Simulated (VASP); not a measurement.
# B5W2 with optB86b-vdW: from relaxation to properties, part 3 of 5

What structure does B5W2 take at this level, and what are its properties? The start is a cell from a database of measured crystal structures.

VASP 6.6.1; optB86b-vdW; plane waves and PAW (B, W).

Still holding for the runs below: This run has no spin polarisation. Its electron count is odd, so without a moment it is a metal by construction.

So far. Step 3 (Second relaxation): It ends with a largest force of 0.010 eV/Å and a pressure of 0.06 GPa. The volume moved by under 0.01 %: the run met its threshold at the first step. Step 4 (Density, ELF and potential (optB86b-vdW)): In this run the pressure is 0.06 GPa, small enough to go on.

## (5) Bands along the symmetry lines (optB86b-vdW)

The mesh alone shows little of the dispersion and can miss band extrema, so KPOINTS_OPT adds a path through the symmetry points after the self-consistent cycle.

Contents of INCAR:

```
SYSTEM = B5W2
PREC = Accurate
ENCUT = 420
EDIFF = 1E-06
NELM = 100
ISMEAR = 0
SIGMA = 0.05
LREAL = .FALSE.
ALGO = Normal
GGA = MK
AGGAC = 0
LUSE_VDW = .TRUE.
PARAM1 = 0.1234
PARAM2 = 1
LASPH = .TRUE.
NBANDS = 31
LORBIT = 11
LWAVE = .FALSE.
LCHARG = .FALSE.
KPAR = 4
```

Contents of POSCAR:

```
B5W2
1.0
    3.0902715095      0.0000000000      0.0000000000
   -1.5451357547     -2.6762536318      0.0000000000
    0.0000000000      1.7841690878     -7.1360657326
B W
5 2
Direct
    0.8143021977      0.6286043954      0.4429065931
    0.1856978023      0.3713956046      0.5570934069
    0.6688229444      0.3376458888      0.0064688333
    0.3311770556      0.6623541112      0.9935311667
    0.5000000000      0.0000000000      0.5000000000
    0.9233060519      0.8466121039      0.7699181558
    0.0766939481      0.1533878961      0.2300818442
```

Contents of KPOINTS:

```
Automatic mesh
0
Gamma
10 10 10
0 0 0
```

Contents of KPOINTS_OPT:

```
Line mode
12
Line-mode
Reciprocal
  0.00000000   0.00000000   0.00000000 GAMMA
  0.50000000   0.00000000   0.00000000 L

  0.50000000   0.00000000   0.00000000 L
  0.32291488   0.35417023  -0.17708512 B1

  0.32291488   0.32291488   0.17708512 B
  0.00000000   0.00000000   0.50000000 Z

  0.00000000   0.00000000   0.50000000 Z
  0.00000000   0.00000000   0.00000000 GAMMA

  0.00000000   0.00000000   0.00000000 GAMMA
  0.33854256   0.33854256  -0.33854256 X

  0.32291488   0.33854256   0.00000000 Q
  0.00000000   0.50000000   0.00000000 F

  0.00000000   0.50000000   0.00000000 F
  0.00000000   0.48437233   0.17708512 P1

  0.00000000   0.48437233   0.17708512 P1
  0.00000000   0.00000000   0.50000000 Z

  0.50000000   0.00000000   0.00000000 L
  0.48437233   0.00000000   0.33854256 P
```

PAW data sets: B and W (PBE family, release 64).

Run with:

```console
mpirun -np 4 vasp_std
```

The program printed:

```text
[... set-up lines as in an earlier step ...]
 entering main loop
       N       E                     dE             d eps       ncg     rms          rms(c)
DAV:   1     0.536428768549E+02    0.53643E+02   -0.10212E+04  7192   0.661E+02
DAV:   2    -0.537163438212E+02   -0.10736E+03   -0.99737E+02  8394   0.183E+02
DAV:   3    -0.579002850875E+02   -0.41839E+01   -0.40647E+01  9366   0.302E+01
DAV:   4    -0.579389739767E+02   -0.38689E-01   -0.38589E-01  8322   0.296E+00
DAV:   5    -0.579393366086E+02   -0.36263E-03   -0.36248E-03  9440   0.233E-01    0.433E+01
DAV:   6    -0.514018584251E+02    0.65375E+01   -0.29040E+01 10251   0.210E+01    0.101E+01
DAV:   7    -0.507800871564E+02    0.62177E+00   -0.33287E+00  9089   0.116E+01    0.122E+01
DAV:   8    -0.505800141336E+02    0.20007E+00   -0.49664E-01  8868   0.346E+00    0.485E+00
DAV:   9    -0.505787037350E+02    0.13104E-02   -0.49137E-02  8862   0.111E+00    0.457E-01
DAV:  10    -0.505768018599E+02    0.19019E-02   -0.39710E-03  8453   0.267E-01    0.396E-01
DAV:  11    -0.505768035922E+02   -0.17323E-05   -0.29078E-04  8809   0.945E-02    0.684E-02
DAV:  12    -0.505767750499E+02    0.28542E-04   -0.29775E-05  9236   0.331E-02    0.515E-02
DAV:  13    -0.505767728356E+02    0.22144E-05   -0.72026E-06  8836   0.124E-02    0.543E-03
DAV:  14    -0.505767728676E+02   -0.32077E-07   -0.43192E-07  5465   0.403E-03
   1 F= -.50576773E+02 E0= -.50575619E+02  d E =-.230808E-02
 Start KPOINTS_OPT (optional k-point list driver)
k-point batch [1-108\108]
       N       E                     dE             ncg
DAV:   1     0.207305830150E+05   -0.50412E+05     6696
DAV:   2     0.953373311526E+04   -0.11197E+05     7921
DAV:   3     0.909988015240E+04   -0.43385E+03     8649
DAV:   4     0.909670126090E+04   -0.31789E+01     7768
DAV:   5     0.909667108850E+04   -0.30172E-01     8634
DAV:   6     0.909667050815E+04   -0.58035E-03     7780
DAV:   7     0.909667049312E+04   -0.15028E-04     7745
DAV:   8     0.909667049263E+04   -0.48841E-06     5732
```

Run time: 51 s. Hardware: 4 MPI ranks of Intel Xeon 6975P-C (Granite Rapids), shared host; peak memory 2.1 GiB; 3.2 min of CPU time.

From OUTCAR (step 5):

```text
   k-points           NKPTS =    116   k-points in BZ     NKDIM =    116   number of bands    NBANDS=     31

   NELECT =      27.0000    total number of electrons

 E-fermi :   9.9857

 k-point     1 :       0.0000    0.0000    0.0000
  band No.  band energies     occupation
    ...
     12       7.9995      2.00000
     13       8.0012      2.00000
     14       8.0012      2.00000
     15       9.3792      2.00000
     16       9.3792      2.00000
     17      10.5854      0.00000
     18      10.5854      0.00000
     19      12.1004      0.00000
     20      12.3968      0.00000
     21      12.3968      0.00000
    ...

Total vdW correction in eV:      1.9482906

  Total        0.0529430      0.0529430     -0.0346384     -0.0000000     -0.0000000      0.0000000
  in kB        1.4372647      1.4372647     -0.9403412     -0.0000000     -0.0000000      0.0000000
  external PRESSURE =       0.6447294 kB  Pullay stress =       0.0000000 kB

 POSITION                                       TOTAL-FORCE (eV/Angst)
 -----------------------------------------------------------------------------------
      1.54514     -0.89208     -3.16061        -0.000000      0.000000      0.008712
      0.00000     -0.00000     -3.97546         0.000000     -0.000000     -0.008712
      1.54514     -0.89208     -0.04616         0.000000     -0.000000     -0.009978
      0.00000     -0.00000     -7.08990        -0.000000      0.000000      0.009978
      1.54514      0.89208     -3.56803        -0.000000      0.000000      0.000000
      1.54514     -0.89208     -5.49419         0.000000     -0.000000     -0.001496
      0.00000      0.00000     -1.64188        -0.000000      0.000000      0.001496
 -----------------------------------------------------------------------------------
    total drift:                                0.000000      0.000000     -0.000000

  FREE ENERGIE OF THE ION-ELECTRON SYSTEM (eV)
  ---------------------------------------------------
  free  energy   TOTEN  =       -50.5767728676 eV

  energy  without entropy=      -50.5744647913  energy(sigma->0) =      -50.57561883

Total vdW correction in eV:      1.9482966

[... 8 parts as in an earlier step ...]

[... 8 further parts left out ...]
```

Spin-orbit coupling is off here; with elements this heavy it splits and shifts levels by tenths of an eV or more. The cell is typed on its shortest vectors, so the axes of tensors and the coordinates of k-points follow the printed cell and not the standard setting.

Numbers from this step:

* bands: 31
* pressure: 0.06447 GPa

The electronic bands at the labelled points (eV, zero at the Fermi level; # counts the bands kept):

| point | #8 | #9 | #10 | #11 | #12 | #13 | #14 | #15 |
| --- | --- | --- | --- | --- | --- | --- | --- | --- |
| Γ | -3.40 | -3.40 | -1.99 | -1.98 | -1.98 | -0.61 | -0.61 | 0.60 |
| 0.45 of the way | -4.53 | -3.29 | -1.86 | -1.36 | -0.91 | 0.61 | 0.90 | 1.18 |
| L | -4.90 | -4.27 | -1.32 | 0.30 | 0.76 | 1.22 | 1.75 | 2.04 |
| 0.45 of the way | -4.99 | -4.26 | -0.56 | -0.09 | 0.24 | 1.52 | 1.60 | 2.25 |
| B1 | -4.99 | -4.71 | -1.15 | -0.14 | 0.82 | 0.92 | 1.86 | 3.25 |
| jump to B | -4.99 | -4.71 | -1.15 | -0.14 | 0.82 | 0.92 | 1.86 | 3.25 |
| 0.45 of the way | -4.69 | -3.17 | -1.99 | -1.97 | 0.19 | 0.93 | 1.25 | 1.77 |
| Z | -3.09 | -3.09 | -2.52 | -2.07 | -2.07 | -0.29 | -0.29 | 0.34 |
| 0.45 of the way | -3.38 | -3.38 | -2.28 | -1.47 | -1.47 | -1.24 | -1.24 | 1.26 |
| Γ | -3.40 | -3.40 | -1.99 | -1.98 | -1.98 | -0.61 | -0.61 | 0.60 |
| 0.55 of the way | -4.06 | -4.02 | -1.62 | -1.58 | 0.66 | 0.76 | 1.76 | 2.24 |
| X | -4.88 | -4.84 | -1.12 | 0.21 | 0.28 | 1.06 | 2.03 | 2.77 |
| jump to Q | -4.88 | -4.84 | -1.12 | 0.21 | 0.28 | 1.06 | 2.03 | 2.77 |
| 0.45 of the way | -5.21 | -3.47 | -2.89 | 0.80 | 0.81 | 1.64 | 1.97 | 2.72 |
| F | -5.44 | -4.44 | -1.48 | 0.32 | 0.52 | 1.76 | 1.94 | 2.04 |
| 0.45 of the way | -5.41 | -4.43 | -1.42 | -0.01 | 0.86 | 1.75 | 1.94 | 1.97 |
| P1 | -5.31 | -4.39 | -1.21 | -0.47 | 1.33 | 1.72 | 1.84 | 1.94 |
| 0.55 of the way | -4.12 | -3.74 | -1.62 | -0.94 | -0.82 | -0.33 | 0.39 | 1.06 |
| Z | -3.09 | -3.09 | -2.52 | -2.07 | -2.07 | -0.29 | -0.29 | 0.34 |
| jump to L | -4.90 | -4.27 | -1.32 | 0.30 | 0.76 | 1.22 | 1.75 | 2.04 |
| 0.45 of the way | -5.01 | -4.30 | -1.13 | -0.41 | 1.32 | 1.51 | 1.79 | 2.08 |
| P | -5.31 | -4.39 | -1.21 | -0.47 | 1.33 | 1.72 | 1.84 | 1.94 |

Of the projections kept (B, W), the largest for each band there; the rest of the weight can lie on other orbitals:

| point | #8 | #9 | #10 | #11 | #12 | #13 | #14 | #15 |
| --- | --- | --- | --- | --- | --- | --- | --- | --- |
| Γ | B 0.63 | B 0.63 | W 0.79 | W 0.90 | W 0.90 | W 0.69 | W 0.69 | W 0.68 |
| L | W 0.58 | W 0.71 | B 0.67 | W 0.68 | W 0.91 | W 0.51 | W 0.97 | W 0.99 |
| B1 | W 0.71 | W 0.70 | W 0.86 | W 0.83 | W 0.88 | W 0.82 | W 0.84 | W 0.79 |
| B | W 0.71 | W 0.70 | W 0.86 | W 0.83 | W 0.88 | W 0.82 | W 0.84 | W 0.79 |
| Z | B 0.88 | B 0.88 | W 0.55 | W 0.95 | W 0.95 | W 0.90 | W 0.90 | W 0.58 |
| Γ | B 0.63 | B 0.63 | W 0.79 | W 0.90 | W 0.90 | W 0.69 | W 0.69 | W 0.68 |

There is no gap at this level.

## (6) Total and projected DOS (optB86b-vdW)

A density of states needs more k-points than a total energy; ISMEAR = -5 takes tetrahedra, and LORBIT projects the states on the PAW spheres. The mesh is finer than in the run before.

Edit INCAR of step 5 so:

```diff
@@ -5,3 +5,3 @@
 NELM = 100
-ISMEAR = 0
+ISMEAR = -5
 SIGMA = 0.05
@@ -20 +20,2 @@
 KPAR = 4
+NEDOS = 2001
```

POSCAR is that of step 5.

Contents of KPOINTS:

```
Automatic mesh
0
Gamma
15 15 15
0 0 0
```

Run with:

```console
mpirun -np 4 vasp_std
```

The program printed:

```text
[... set-up lines as in an earlier step ...]
 entering main loop
       N       E                     dE             d eps       ncg     rms          rms(c)
DAV:   1     0.536302764514E+02    0.53630E+02   -0.10214E+04 21328   0.661E+02
DAV:   2    -0.536811671095E+02   -0.10731E+03   -0.99899E+02 25104   0.183E+02
DAV:   3    -0.579004621939E+02   -0.42193E+01   -0.40995E+01 27892   0.303E+01
DAV:   4    -0.579390566213E+02   -0.38594E-01   -0.38491E-01 24729   0.292E+00
DAV:   5    -0.579394236006E+02   -0.36698E-03   -0.36685E-03 27989   0.233E-01    0.433E+01
DAV:   6    -0.514155612868E+02    0.65239E+01   -0.30556E+01 30515   0.211E+01    0.101E+01
DAV:   7    -0.507815721136E+02    0.63399E+00   -0.37545E+00 27278   0.119E+01    0.123E+01
DAV:   8    -0.505655707702E+02    0.21600E+00   -0.51361E-01 26634   0.356E+00    0.480E+00
DAV:   9    -0.505632882143E+02    0.22826E-02   -0.53356E-02 26329   0.114E+00    0.393E-01
DAV:  10    -0.505617319829E+02    0.15562E-02   -0.26069E-03 24983   0.238E-01    0.366E-01
DAV:  11    -0.505617716419E+02   -0.39659E-04   -0.20314E-04 26880   0.657E-02    0.148E-01
DAV:  12    -0.505617291855E+02    0.42456E-04   -0.37229E-05 26420   0.338E-02    0.661E-02
DAV:  13    -0.505617280191E+02    0.11664E-05   -0.45669E-06 25605   0.115E-02    0.906E-03
DAV:  14    -0.505617278975E+02    0.12157E-06   -0.31759E-07 16467   0.359E-03
   1 F= -.50561728E+02 E0= -.50561728E+02  d E =0.000000E+00
 -----------------------------------------------------------------------------
|                                                                             |
|           W    W    AA    RRRRR   N    N  II  N    N   GGGG   !!!           |
|           W    W   A  A   R    R  NN   N  II  NN   N  G    G  !!!           |
|           W    W  A    A  R    R  N N  N  II  N N  N  G       !!!           |
|           W WW W  AAAAAA  RRRRR   N  N N  II  N  N N  G  GGG   !            |
|           WW  WW  A    A  R   R   N   NN  II  N   NN  G    G                |
|           W    W  A    A  R    R  N    N  II  N    N   GGGG   !!!           |
|                                                                             |
|     Tetrahedron method does not include variations of the Fermi             |
|     occupations, so forces and stress will be inaccurate. We suggest        |
|     using a different smearing scheme ISMEAR = 1 or 2 for metals in         |
|     relaxations.                                                            |
|                                                                             |
 -----------------------------------------------------------------------------
```

Elapsed: 86 s, on 4 MPI ranks; peak memory 2.6 GiB; 5.7 min of CPU time.

OUTCAR, selected parts (step 6):

```text
   k-points           NKPTS =    344   k-points in BZ     NKDIM =    344   number of bands    NBANDS=     31

   NELECT =      27.0000    total number of electrons

 E-fermi :  10.0091

 k-point     1 :       0.0000    0.0000    0.0000
  band No.  band energies     occupation
    ...
     12       7.9992      2.00000
     13       7.9992      2.00000
     14       8.0025      2.00000
     15       9.3745      2.00000
     16       9.3745      2.00000
     17      10.5824      0.00000
     18      10.5824      0.00000
     19      12.1022      0.00000
     20      12.3952      0.00000
     21      12.3952      0.00000
    ...

Total vdW correction in eV:      1.9477334

  Total        0.0363025      0.0363025      0.0750059     -0.0000000      0.0000000     -0.0000000
  in kB        0.9855168      0.9855168      2.0362141     -0.0000000      0.0000000     -0.0000000
  external PRESSURE =       1.3357492 kB  Pullay stress =       0.0000000 kB

 POSITION                                       TOTAL-FORCE (eV/Angst)
 -----------------------------------------------------------------------------------
      1.54514     -0.89208     -3.16061         0.000000     -0.000000     -0.038621
      0.00000     -0.00000     -3.97546        -0.000000      0.000000      0.038621
      1.54514     -0.89208     -0.04616         0.000000     -0.000000     -0.035311
      0.00000     -0.00000     -7.08990        -0.000000      0.000000      0.035311
      1.54514      0.89208     -3.56803         0.000000     -0.000000     -0.000000
      1.54514     -0.89208     -5.49419        -0.000000      0.000000      0.040271
      0.00000      0.00000     -1.64188         0.000000     -0.000000     -0.040271
 -----------------------------------------------------------------------------------
    total drift:                                0.000000      0.000000     -0.000000

  FREE ENERGIE OF THE ION-ELECTRON SYSTEM (eV)
  ---------------------------------------------------
  free  energy   TOTEN  =       -50.5617278975 eV

  energy  without entropy=      -50.5617278975  energy(sigma->0) =      -50.56172790

Total vdW correction in eV:      1.9477359

[... 6 parts as in an earlier step ...]

[... 10 further parts left out ...]
```

With tetrahedra the forces and stress of a metal are not exact derivatives of the energy.

This step gave:

```
irreducible k-points   : 344
free energy (TOTEN)    : -50.5617 eV
Fermi energy           : 10.01 eV
pressure               : 0.1336 GPa
DOS at the Fermi level : 2.236 states/eV/cell
```

The density of states has structure finer than the step of the table below, so its rows give means over 0.5 eV, whole bins alone (the curve runs from -12.0 to 5.01 eV). Peaks (eV: height): total -6.16: 4.13, -5.55: 6.35, -5.01: 4.51, 2.10: 4.28; W d -5.55: 2.85, -5.01: 1.91, 1.56: 2.84, 2.10: 2.72; B p -6.16: 1.38, -5.55: 1.59, -5.07: 1.14, 4.53: 1.11; B s -11.37: 0.809, -10.01: 0.413, -1.22: 0.223, 4.53: 0.324; W p -6.16: 0.328, -5.55: 0.504, -5.01: 0.403, -4.20: 0.206.

States under -12.0 eV and over 5.0 eV are left out. Table of density of states by energy, zero at the Fermi level; means over each step; values in states/eV/cell:

| energy (eV) | total | W d | B p | B s | W p | W s |
| --- | --- | --- | --- | --- | --- | --- |
| -11.5 | 1.20 | 0.145 | 0.232 | 0.427 | 0.0760 | 0.0222 |
| -11.0 | 1.01 | 0.103 | 0.244 | 0.306 | 0.0611 | 0.0390 |
| -10.5 | 1.24 | 0.149 | 0.343 | 0.283 | 0.0577 | 0.0920 |
| -10.0 | 1.69 | 0.233 | 0.456 | 0.356 | 0.0858 | 0.135 |
| -9.5 | 1.80 | 0.282 | 0.522 | 0.329 | 0.0876 | 0.132 |
| -9.0 | 1.64 | 0.282 | 0.525 | 0.228 | 0.0723 | 0.131 |
| -8.5 | 1.60 | 0.263 | 0.671 | 0.112 | 0.0567 | 0.102 |
| -8.0 | 2.00 | 0.384 | 0.710 | 0.159 | 0.106 | 0.154 |
| -7.5 | 1.94 | 0.421 | 0.648 | 0.149 | 0.117 | 0.132 |
| -7.0 | 1.97 | 0.502 | 0.650 | 0.0916 | 0.136 | 0.113 |
| -6.5 | 3.13 | 0.934 | 1.02 | 0.0921 | 0.252 | 0.104 |
| -6.0 | 3.17 | 1.07 | 1.05 | 0.0675 | 0.240 | 0.0424 |
| -5.5 | 4.10 | 1.74 | 1.12 | 0.0678 | 0.308 | 0.0293 |
| -5.0 | 3.31 | 1.46 | 0.858 | 0.0388 | 0.241 | 0.0144 |
| -4.5 | 1.75 | 0.917 | 0.395 | 0.0229 | 0.0674 | 0.00761 |
| -4.0 | 2.34 | 1.27 | 0.444 | 0.0249 | 0.128 | 0.0139 |
| -3.5 | 1.43 | 0.840 | 0.278 | 0.0138 | 0.0300 | 0.00591 |
| -3.0 | 0.615 | 0.358 | 0.131 | 0.00642 | 0.00710 | 0.00180 |
| -2.5 | 0.973 | 0.602 | 0.182 | 0.00800 | 0.00922 | 0.00486 |
| -2.0 | 1.40 | 0.898 | 0.234 | 0.0142 | 0.0138 | 0.00930 |
| -1.5 | 2.16 | 1.36 | 0.336 | 0.0539 | 0.0282 | 0.0183 |
| -1.0 | 2.30 | 1.31 | 0.385 | 0.120 | 0.0351 | 0.0243 |
| -0.5 | 2.06 | 1.17 | 0.340 | 0.114 | 0.0359 | 0.0195 |
| 0.0 | 2.25 | 1.30 | 0.338 | 0.146 | 0.0447 | 0.0230 |
| 0.5 | 2.72 | 1.66 | 0.390 | 0.149 | 0.0546 | 0.0255 |
| 1.0 | 3.22 | 2.04 | 0.440 | 0.171 | 0.0552 | 0.0298 |
| 1.5 | 3.90 | 2.56 | 0.487 | 0.207 | 0.0648 | 0.0463 |
| 2.0 | 3.90 | 2.48 | 0.550 | 0.204 | 0.0708 | 0.0662 |
| 2.5 | 2.98 | 1.58 | 0.551 | 0.189 | 0.0663 | 0.100 |
| 3.0 | 3.13 | 1.36 | 0.672 | 0.247 | 0.0672 | 0.169 |
| 3.5 | 2.88 | 1.12 | 0.595 | 0.249 | 0.0683 | 0.267 |
| 4.0 | 2.61 | 0.958 | 0.547 | 0.253 | 0.0671 | 0.260 |
| 4.5 | 3.33 | 1.07 | 0.870 | 0.288 | 0.107 | 0.279 |

The finer mesh and the other smearing move the Fermi level by +0.02 eV from the 10×10×10 run, a small shift, which tests the Fermi level alone. Of the states within 0.3 eV of the Fermi level, the largest shares in the PAW spheres are W d 58 %, B p 15 % and B s 6 %. The rest lies in smaller channels or between the spheres.

(Continued in part 4 of 5.)

[Lines on the potential files, build, host, timing and source positions are cut from VASP's logs without a mark.]

[Logs are printed without paths, hosts, clocks, repeated set-up lines and the standing remarks that a program may print on its own settings, such as how far it seeks lower states.]

[Hosts, paths, dates, database ids (printed as entryN), source tags and the programs' standing remarks are cut or masked in the printed files.]

[A measured line is paired with the nearest computed mode of its activity, which favours agreement.]

[In band tables of VASP the shares of atoms and orbitals are scaled to a sum of 1 inside the atoms' spheres.]
